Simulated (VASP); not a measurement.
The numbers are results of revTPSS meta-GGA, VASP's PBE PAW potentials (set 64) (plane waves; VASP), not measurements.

VASP ran on this input.

**KPOINTS**
```
Regular mesh
0
Gamma
1 1 1
0 0 0
```

**INCAR**
```
# general
SYSTEM  = Au atom
PREC    = Normal
ENCUT   = 520
LREAL   = .FALSE.
LASPH   = .TRUE.
ISYM    = 0

# electronic loop
EDIFF   = 1E-6
NELM    = 200
ALGO    = All
LMAXMIX = 6
LMIXTAU = .TRUE.

# smearing
ISMEAR  = 0
SIGMA   = 0.01

# functional
METAGGA = RTPSS

# spin
ISPIN   = 2
MAGMOM  = 1
NUPDOWN = 1

# output
LWAVE   = .FALSE.
LCHARG  = .FALSE.
LORBIT  = 10
```

POSCAR:
```
Au atom
1
   12.0000000000     0.0000000000     0.0000000000
    0.0000000000    12.5000000000     0.0000000000
    0.0000000000     0.0000000000    13.0000000000
Au
1
Direct
  0.0000000000   0.0000000000   0.0000000000
```

POTCAR, in this order: Au (PBE.64 set). Program: vasp_gam. Read from the step before: WAVECAR.

Output

### OUTCAR
```
 ion  position               nearest neighbor table
   1  0.000  0.000  0.000-
 Subroutine IBZKPT returns following result:
 Found      1 irreducible k-points:

 Following reciprocal coordinates:
            Coordinates               Weight
  0.000000  0.000000  0.000000      1.000000
   k-points           NKPTS =      1   k-points in BZ     NKDIM =      1   number of bands    NBANDS=     10
   number of dos      NEDOS =    301   number of ions     NIONS =      1
   total plane-waves  NPLWV = 392000
   dimension x,y,z NGX =    70 NGY =   70 NGZ =   80
   dimension x,y,z NGXF=   140 NGYF=  140 NGZF=  160
   ions per type =               1
   PREC   = normal    normal or accurate (medium, high low for compatibility)
   ISTART =      1    job   : 0-new  1-cont  2-samecut
   ICHARG =      0    charge: 1-file 2-atom 10-const
   ISPIN  =      2    spin polarized calculation?
   LNONCOLLINEAR =      F non collinear calculations
   LSORBIT =      F    spin-orbit coupling
   INIWAV =      1    electr: 0-lowe 1-rand  2-diag
   ENCUT  =  520.0 eV  38.22 Ry    6.18 a.u.  22.31 23.24 24.17*2*pi/ulx,y,z
   NELM   =    200;   NELMIN=  2; NELMDL=  0     # of ELM steps
   EDIFF  = 0.1E-05   stopping-criterion for ELM
   LREAL  =      F    real-space projection
...
```

File OSZICAR:
```
       N       E                     dE             d eps       ncg     rms           ort
SDA:   1     0.418292689741E+02    0.41829E+02    0.00000E+00    10   0.239E-01   0.000E+00
CGA:   2     0.418248491143E+02   -0.44199E-02   -0.44201E-02    10   0.484E-02  -0.392E-04
CGA:   3     0.418228239916E+02   -0.20251E-02   -0.20218E-02    10   0.770E-03   0.158E-04
CGA:   4     0.418224697854E+02   -0.35421E-03   -0.35119E-03    10   0.227E-03   0.128E-04
CGA:   5     0.418223722205E+02   -0.97565E-04   -0.98131E-04    10   0.891E-04  -0.309E-05
CGA:   6     0.418223493995E+02   -0.22821E-04   -0.22830E-04    10   0.156E-04   0.343E-05
CGA:   7     0.418223437061E+02   -0.56934E-05   -0.57396E-05    10   0.205E-05  -0.491E-06
CGA:   8     0.418223429496E+02   -0.75650E-06   -0.76688E-06    10   0.356E-06  -0.800E-07
   1 F= 0.41822343E+02 E0= 0.41822343E+02  d E =-.254353E-13  mag=     1.0000
```

### OUTCAR
```
------------------------ aborting loop because EDIFF is reached ----------------------------------------
  FORCE on cell =-STRESS in cart. coord.  units (eV):
  Direction    XX          YY          ZZ          XY          YZ          ZX
  --------------------------------------------------------------------------------------
  Total       -0.0081615     -0.0065153     -0.0082911     -0.0000001     -0.0000003     -0.0000003
  in kB       -0.0067058     -0.0053532     -0.0068122     -0.0000001     -0.0000002     -0.0000002
  external PRESSURE =      -0.0062904 kB  Pullay stress =       0.0000000 kB
  volume of cell :     1950.00
      direct lattice vectors                 reciprocal lattice vectors
    12.000000000  0.000000000  0.000000000     0.083333333  0.000000000  0.000000000
     0.000000000 12.500000000  0.000000000     0.000000000  0.080000000  0.000000000
     0.000000000  0.000000000 13.000000000     0.000000000  0.000000000  0.076923077
 POSITION                                       TOTAL-FORCE (eV/Angst)
 -----------------------------------------------------------------------------------
      0.00000      0.00000      0.00000         0.000000     -0.000000     -0.000000
 -----------------------------------------------------------------------------------
    total drift:                                0.000000     -0.000000     -0.000000
  FREE ENERGIE OF THE ION-ELECTRON SYSTEM (eV)
  ---------------------------------------------------
  free  energy   TOTEN  =        41.8223429496 eV

  energy  without entropy=       41.8223429496  energy(sigma->0) =       41.82234295

 total charge

# of ion       s       p       d       tot
------------------------------------------
    1        0.485   0.000   9.035   9.521

 magnetization (x)

# of ion       s       p       d       tot
------------------------------------------
    1        0.485   0.000  -0.030   0.455
```
(Selected blocks of OUTCAR.)

The atom is in its ground configuration, with a full 5d shell and one unpaired 6s electron.

The cell is a free atom in a box.
